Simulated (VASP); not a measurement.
These are SCAN meta-GGA, VASP's PBE PAW potentials (set 64) (plane waves; VASP 6.6.1) values and carry that method's errors.

The input files of a VASP run:

File KPOINTS:
```
Automatic mesh
0
Gamma
8 8 11
0 0 0
```

INCAR:
```
! general
SYSTEM   =  IrO2
PREC     =  Accurate
ENCUT    =  520
LREAL    =  .FALSE.
LASPH    =  .TRUE.

! electronic loop
EDIFF    =  1E-7
NELM     =  100
ALGO     =  Normal
LMAXMIX  =  6
LMIXTAU  =  .TRUE.

! smearing
ISMEAR   =  -5

! functional
METAGGA  =  SCAN

! ions
ISIF     =  2

! output
LWAVE    =  .FALSE.
LCHARG   =  .FALSE.
LORBIT   =  11
NEDOS    =  601

! other
LEFG     =  .TRUE.
```

### POSCAR
```
IrO2
1
    4.4817485631     0.0000000000     0.0000000000
   -0.0000000000     4.4817485631     0.0000000000
    0.0000000000     0.0000000000     3.1643386810
Ir O
2 4
Direct
  0.0000000000   0.0000000000   0.0000000000
  0.5000000000   0.5000000000   0.5000000000
  0.3085742857   0.3085742857   0.0000000000
  0.8085742857   0.1914257143   0.5000000000
  0.1914257143   0.8085742857   0.5000000000
  0.6914257143   0.6914257143   0.0000000000
```

File KPOINTS_OPT:
```
k-points along high-symmetry lines
6
Line-mode
Reciprocal
  0.000000   0.000000   0.000000 ! GAMMA
  0.000000   0.500000   0.000000 ! X

  0.000000   0.500000   0.000000 ! X
  0.500000   0.500000   0.000000 ! M

  0.500000   0.500000   0.000000 ! M
  0.000000   0.000000   0.000000 ! GAMMA

  0.000000   0.000000   0.000000 ! GAMMA
  0.000000   0.000000   0.500000 ! Z

  0.000000   0.000000   0.500000 ! Z
  0.000000   0.500000   0.500000 ! R

  0.000000   0.500000   0.500000 ! R
  0.500000   0.500000   0.500000 ! A

  0.500000   0.500000   0.500000 ! A
  0.000000   0.000000   0.500000 ! Z

  0.000000   0.500000   0.000000 ! X
  0.000000   0.500000   0.500000 ! R

  0.500000   0.500000   0.000000 ! M
  0.500000   0.500000   0.500000 ! A
```

POTCAR, in this order: Ir O (PBE.64 set). Program: vasp_std.

What VASP printed:

File OSZICAR:
```
       N       E                     dE             d eps       ncg     rms          rms(c)
DAV:   1     0.358105192879E+03    0.35811E+03   -0.22387E+04  4508   0.173E+03
DAV:   2    -0.125216597704E+03   -0.48332E+03   -0.47326E+03  4590   0.508E+02
DAV:   3    -0.183951830524E+03   -0.58735E+02   -0.57308E+02  6823   0.165E+02
DAV:   4    -0.186445244176E+03   -0.24934E+01   -0.24623E+01  5482   0.329E+01
DAV:   5    -0.186528064741E+03   -0.82821E-01   -0.82485E-01  6216   0.612E+00    0.410E+01
DAV:   6    -0.173599133199E+03    0.12929E+02   -0.19144E+01  5613   0.330E+01    0.258E+01
DAV:   7    -0.173151655760E+03    0.44748E+00   -0.41496E+00  4652   0.224E+01    0.146E+01
DAV:   8    -0.172589125839E+03    0.56253E+00   -0.27196E+00  4775   0.152E+01    0.370E+00
DAV:   9    -0.172520991217E+03    0.68135E-01   -0.27214E+00  4752   0.126E+01    0.174E+00
DAV:  10    -0.172733581012E+03   -0.21259E+00   -0.28648E-01  7221   0.584E+00    0.650E-01
DAV:  11    -0.172789822625E+03   -0.56242E-01   -0.85390E-02  6757   0.353E+00    0.699E-01
DAV:  12    -0.172810658666E+03   -0.20836E-01   -0.95642E-03  5216   0.109E+00    0.468E-01
DAV:  13    -0.172807651034E+03    0.30076E-02   -0.10636E-03  6232   0.294E-01    0.229E-01
DAV:  14    -0.172814171294E+03   -0.65203E-02   -0.86877E-03  4835   0.991E-01    0.158E-01
DAV:  15    -0.172814507977E+03   -0.33668E-03   -0.47787E-04  5036   0.259E-01    0.105E-01
DAV:  16    -0.172814517686E+03   -0.97092E-05   -0.20909E-05  6045   0.415E-02    0.878E-02
DAV:  17    -0.172814518529E+03   -0.84311E-06   -0.70410E-05  4884   0.852E-02    0.331E-02
DAV:  18    -0.172814519044E+03   -0.51444E-06   -0.22393E-05  4839   0.549E-02    0.152E-02
DAV:  19    -0.172814521281E+03   -0.22372E-05   -0.28697E-06  5506   0.154E-02    0.950E-03
DAV:  20    -0.172814524076E+03   -0.27956E-05   -0.35365E-06  6369   0.175E-02    0.668E-03
DAV:  21    -0.172814524629E+03   -0.55223E-06   -0.69357E-07  4728   0.111E-02    0.108E-03
DAV:  22    -0.172814525024E+03   -0.39545E-06   -0.71786E-08  2590   0.314E-03    0.934E-04
DAV:  23    -0.172814524960E+03    0.64455E-07   -0.79258E-09  2510   0.957E-04
   1 F= -.17281452E+03 E0= -.17281452E+03  d E =0.000000E+00
       N       E                     dE             ncg
```

OUTCAR:
```
------------------------ aborting loop because EDIFF is reached ----------------------------------------
  FORCE on cell =-STRESS in cart. coord.  units (eV):
  Direction    XX          YY          ZZ          XY          YZ          ZX
  --------------------------------------------------------------------------------------
  Total        0.0009086      0.0009086      0.0499634     -0.0000000      0.0000000      0.0000000
  in kB        0.0229036      0.0229036      1.2594612     -0.0000000      0.0000000      0.0000000
  external PRESSURE =       0.4350894 kB  Pullay stress =       0.0000000 kB
  volume of cell :       63.56
      direct lattice vectors                 reciprocal lattice vectors
     4.481748563  0.000000000  0.000000000     0.223127198  0.000000000  0.000000000
     0.000000000  4.481748563  0.000000000     0.000000000  0.223127198  0.000000000
     0.000000000  0.000000000  3.164338681     0.000000000  0.000000000  0.316021798
 POSITION                                       TOTAL-FORCE (eV/Angst)
 -----------------------------------------------------------------------------------
      0.00000      0.00000      0.00000        -0.000000      0.000000     -0.000000
      2.24087      2.24087      1.58217        -0.000000      0.000000     -0.000000
      1.38295      1.38295      0.00000         0.025193      0.025193      0.000000
      3.62383      0.85792      1.58217         0.025193     -0.025193     -0.000000
      0.85792      3.62383      1.58217        -0.025193      0.025193     -0.000000
      3.09880      3.09880      0.00000        -0.025193     -0.025193     -0.000000
 -----------------------------------------------------------------------------------
    total drift:                                0.000000      0.000000      0.000000
  FREE ENERGIE OF THE ION-ELECTRON SYSTEM (eV)
  ---------------------------------------------------
  free  energy   TOTEN  =      -172.8145249597 eV

  energy  without entropy=     -172.8145249597  energy(sigma->0) =     -172.81452496

 total charge

# of ion       s       p       d       tot
------------------------------------------
    1        0.618   0.817   6.866   8.301
    2        0.618   0.817   6.866   8.301
    3        1.566   3.479   0.000   5.045
    4        1.566   3.479   0.000   5.045
    5        1.566   3.479   0.000   5.045
    6        1.566   3.479   0.000   5.045
--------------------------------------------------
tot          7.502  15.548  13.733  36.782

 Electric field gradients after diagonalization (V/A^2)
 (convention: |V_zz| > |V_xx| > |V_yy|)
----------------------------------------------------------------------
 ion       V_xx      V_yy      V_zz     asymmetry (V_yy - V_xx)/ V_zz
----------------------------------------------------------------------
   1    -188.368   -23.194   211.562       0.781
   2    -188.368   -23.194   211.562       0.781
   3      55.268    39.603   -94.870       0.165
   4      55.268    39.603   -94.870       0.165
   5      55.268    39.603   -94.870       0.165
   6      55.268    39.603   -94.870       0.165
```
(Selected blocks of OUTCAR.)

**OUTCAR**
```
 val. band max:        5.8914309525   @ k =   0.5000   0.0000   0.2727

 cond. band min:       5.8312058175   @ k =   0.5000   0.1250   0.2727


 Fermi energy:         5.8763260816

 k-point     1 :       0.0000    0.0000    0.0000
  band No.  band energies     occupation
      1     -16.5537      2.00000
      2     -15.3474      2.00000
      3     -14.2552      2.00000
      4     -14.2551      2.00000
      5      -4.2992      2.00000
      6      -3.9918      2.00000
      7      -2.2992      2.00000
      8      -2.2953      2.00000
      9      -2.2952      2.00000
     10       0.5613      2.00000
     11       0.8526      2.00000
     12       0.8526      2.00000
     13       2.2045      2.00000
     14       2.8710      2.00000
     15       2.8710      2.00000
     16       3.1125      2.00000
     17       3.3397      2.00000
     18       3.3398      2.00000
     19       3.4212      2.00000
     20       3.4650      2.00000
     21       3.5228      2.00000
     22       7.0340      0.00000
     23       7.1857      0.00000
     24      10.5230      0.00000
     25      10.6022      0.00000

 k-point     2 :       0.1250    0.0000    0.0000
  band No.  band energies     occupation
      1     -16.4912      2.00000
      2     -15.3375      2.00000
      3     -14.3378      2.00000
      4     -14.2929      2.00000
      5      -4.1343      2.00000
      6      -3.8671      2.00000
      7      -2.2802      2.00000
      8      -2.2713      2.00000
      9      -2.1895      2.00000
     10       0.4918      2.00000
     11       0.5692      2.00000
     12       0.6547      2.00000
     13       1.8719      2.00000
     14       2.3131      2.00000
     15       2.6232      2.00000
     16       3.3316      2.00000
     17       3.3881      2.00000
     18       3.4937      2.00000
     19       3.6573      2.00000
     20       3.7552      2.00000
     21       3.7892      2.00000
     22       7.0482      0.00000
     23       7.3292      0.00000
...
```

For a metal the tetrahedron method with Blöchl corrections gives inexact stress and forces. Unless said otherwise, spin-orbit coupling is left out, though it shifts the bands of the heavy elements here.

The compound is IrO2 in the rutile structure. It was relaxed first.
